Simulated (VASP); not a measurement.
All values below come from PBEsol GGA, VASP's PBE PAW potentials (set 64) (plane waves; VASP).

Input for VASP

KPOINTS:
```
kpoints
0
Gamma
 4 4 4
0 0 0
```

File POSCAR:
```
CsCdF3
1
    4.4868100000     0.0000000000     0.0000000000
    0.0000000000     4.4868100000     0.0000000000
    0.0000000000     0.0000000000     4.4868100000
Cs Cd F
1 1 3
Direct
  0.0000000000   0.0000000000   0.0000000000
  0.5000000000   0.5000000000   0.5000000000
  0.0000000000   0.5000000000   0.5000000000
  0.5000000000   0.0000000000   0.5000000000
  0.5000000000   0.5000000000   0.0000000000
```

**INCAR**
```
SYSTEM  =  CsCdF3
PREC  =  Accurate; ENCUT  =  400; LREAL  =  .FALSE.
LASPH  =  .TRUE.
EDIFF  =  1E-6; NELM  =  100; ALGO  =  Normal
LMAXMIX  =  4
ISMEAR  =  0; SIGMA  =  0.01
GGA  =  PS
ISIF  =  2
LWAVE  =  .FALSE.; LCHARG  =  .FALSE.
```

POTCAR, in this order: Cs_sv Cd F (PBE.64 set). Program: vasp_std.

What will the output report for the number of irreducible k-points (NKPTS), largest plane-wave count, number of space-group operations, FFT grid (NGX, NGY, NGZ)?

The number of irreducible k-points (NKPTS) is 10 and the largest plane-wave count comes out as 1666. The number of space-group operations is 48 and the FFT grid (NGX, NGY, NGZ) is 30 × 30 × 30.

The structure comes from a computed database's CsCdF3 entry (Pm-3m); how it stands against other phases isn't given here. The cell was not relaxed at this level. The run is one of a series of settings (KPOINTS 4×4×4 Γ-centred mesh against the base run), some of them coarse on purpose.
